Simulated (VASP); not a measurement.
Data:

```
ClH
1.0
    2.92448    -2.47321     0.00000
    2.92448     2.47321     0.00000
    0.00000     0.00000     5.15743
H Cl
2 2
Cartesian
  2.92448  -2.17107   0.90462
  2.92448   2.17107   3.48333
  2.92448  -1.26271   5.12958
  2.92448   1.26271   2.55086
```

Level of theory: r2SCAN meta-GGA, VASP's PBE PAW potentials (set 64) (plane waves; VASP). Run with 400 eV cut-off, 8×8×6 Γ-centred mesh, Gaussian smearing of 0.010 eV, potentials H Cl.

Give the direction-averaged independent-particle dielectric function (no local fields, no excitons; a broadening of 0.1 eV leaves a tail below the gap, and fine structure carries the noise of the k-mesh).

```
ħω (eV)    ε₁    ε₂
-------  ----  ----
0.00     2.57  0.00
0.50     2.57  0.00
1.00     2.58  0.00
1.60     2.60  0.00
2.10     2.63  0.01
2.60     2.67  0.01
3.20     2.72  0.01
3.70     2.78  0.01
4.30     2.88  0.02
4.80     2.98  0.02
5.30     3.12  0.03
5.90     3.36  0.05
6.40     3.67  0.09
7.00     4.25  0.29
7.50     5.04  0.89
8.00     5.42  3.30
8.60     2.30  3.88
9.10     1.43  2.46
9.70     1.90  1.68
10.20    2.62  1.32
10.70    3.71  2.93
11.30    2.72  3.24
11.80    1.64  3.44
12.40    1.27  3.77
```
ε₂ peaks at 8.2 eV (height 4.5); ε₁(0) averages 2.57, so the electronic refractive index below the gap tends to √2.57 = 1.60.

The structure comes from a measured HCl entry (Cmc2_1) of the Crystallography Open Database, whose conditions weren't checked. It was relaxed first, which changed the volume by -6 %.
